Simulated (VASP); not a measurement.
A cell of CdI₂ (1T layered) near equilibrium:

```yaml
crystal:
  lattice:
    - [2.16515, -3.75014, 0.00000]
    - [2.16515, 3.75014, 0.00000]
    - [0.00000, 0.00000, 7.40816]
  atoms:
    - { symbol: Cd, position: [0.00000, 0.00000, 0.00000] }
    - { symbol: I, position: [0.33333, 0.66667, 0.23190] }
    - { symbol: I, position: [0.66667, 0.33333, 0.76810] }
```

Computed with PBE GGA, VASP's PBE PAW potentials (set 64) (plane waves; VASP 6.6.1).

Without a dispersion term in the relaxation, distances and binding between the weakly bound layers, chains or molecules are unreliable, and so is what depends on them. Unless said otherwise, spin-orbit coupling is left out, though it shifts the bands of the heavy elements here.

```json
[
 {"run": "as it is", "ΔE (meV/atom)": "0.0", "σxx": "0.12", "σyy": "0.12", "σzz": "0.19", "largest shear component, with its sign (GPa)": "0.00", "gap (eV)": "2.41"},
 {"run": "after one change", "ΔE (meV/atom)": "7.8", "σxx": "1.19", "σyy": "1.19", "σzz": "0.45", "largest shear component, with its sign (GPa)": "0.00", "gap (eV)": "2.29"}
]
```
Stress is in GPa, positive when the cell is compressed; gaps are those on the k-mesh, and 0.00 means metallic.

Task: Name the change that produced these shifts.
A. isotropic strain of -2.0 % with the ions relaxed
B. isotropic strain of -0.5 %
C. shear strain γ_yz = +1.0 %
D. biaxial strain of +2.0 % in the yz plane

Result: A, isotropic strain of -2.0 % with the ions relaxed

The compound is CdI2 in the 1T layered structure.
